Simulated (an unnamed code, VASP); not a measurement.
Two plane-wave programs on InBiH2

```
In Bi H
1.0
     4.83441    0.00000    0.00000
    -2.41720    4.18672    0.00000
     0.00000    0.00000   32.00000
In Bi H
1 1 2
Direct
  0.33333 0.66667 0.51360
  0.66667 0.33333 0.48616
  0.33333 0.66667 0.56818
  0.66667 0.33333 0.43019
```

The cell was built by a generator and needn't be a form met in nature.

Alike in both runs: functional PBE; dispersion D3(BJ); k mesh 9 × 9 × 1; occupations gaussian, width 0.02 eV; no spin polarisation.

The unnamed code relaxed the structure, and its values are those at the end. VASP's run is a single point on that final structure, the one shown.

|  | VASP | unnamed code |
| --- | --- | --- |
| version | VASP 6.6.1 | unnamed code |
| potentials or method | VASP PAW PBE potentials, release 64 (In_d, Bi_d, H) | scalar-relativistic, plane waves, PAW |
| plane-wave cutoff (eV) | 520 | 420 |
| valence electrons in the cell | 30 | 30 |

The unnamed code gave:

* gap on the k mesh at the Fermi level (eV): 0.32
* least direct gap on the mesh (eV): 0.32
* rms of the force components (eV/Å): 0.000

Problem. Estimate VASP's values.

Solution. gap on the k mesh at the Fermi level (eV): 0.32; least direct gap on the mesh (eV): 0.32; rms of the force components (eV/Å): 0.005.

Caveats: spin-orbit coupling is left out, which as a rule narrows the gap of such compounds by several tenths of an eV. A hybrid or GW would open this gap; PBE tends to underestimate it.
